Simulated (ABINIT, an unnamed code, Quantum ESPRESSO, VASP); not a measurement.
## Code comparison for Bi (R-3m, 2 atoms in the cell)

Self-consistent single point.

```yaml
crystal:
  lattice:
    - [4.16582, -2.27500, 0.00000]
    - [4.16582, 2.27500, 0.00000]
    - [2.92342, 0.00000, 3.73943]
  atoms:
    - { symbol: Bi, position: [0.23400, 0.23400, 0.23400] }
    - { symbol: Bi, position: [0.76600, 0.76600, 0.76600] }
```

Shared settings, as the unnamed code writes them: kpoints.mp_grid.grid = 4 4 4; scf.occupations.method = fermi_dirac; scf.occupations.width = 0.1 eV. Potentials and cutoffs stand in the table.

```tsv
code	model	pressure (GPa)	largest force (eV/Å)	cutoff
Quantum ESPRESSO	PBE, PseudoDojo standard norm-conserving (PBE) pseudopotentials	1.36	0.054	70 Ry
ABINIT	PBE, norm-conserving pseudopotentials (PseudoDojo nc-sr-05 PBE standard)	1.32	0.053	66 Ry
unnamed code	PBE, default PAW files	1.40	0.059	default
VASP	PBE, VASP's PBE PAW potentials (set 64)	0.95	0.057	300 eV
```

Spin-orbit coupling is off in all four runs, though it matters for an element as heavy as bismuth.

The spread over the programs that give each value: pressure within 0.45 GPa; largest force within 0.006 eV/Å.

The unnamed code's pressure is given at a fixed set of plane waves, as the other plane-wave codes print theirs.

On the base mesh (6 6 6) the same programs gave: ABINIT pressure 1.52 GPa; Quantum ESPRESSO pressure 1.55 GPa; the unnamed code pressure 1.59 GPa; VASP pressure 1.13 GPa. The forces on the 4 4 4 mesh are not converged: in the unnamed code, the x component on the first atom goes from -0.056 eV/Å on 4 4 4 to 0.071 eV/Å on 6 6 6, so the force reverses direction. The close agreement between the codes holds at equal mesh and does not show that the force is right.

VASP's run is marked for a possible Pulay error in its stress at this cutoff; no cutoff test was made.

The starting cell has typed, rounded lattice constants, without a prior relaxation at this level.

Left out of this page: GPAW, Elk, FLEUR and SIESTA (not drawn, or without a comparable value); CP2K (on another mesh).

Keys are those of the unnamed code.
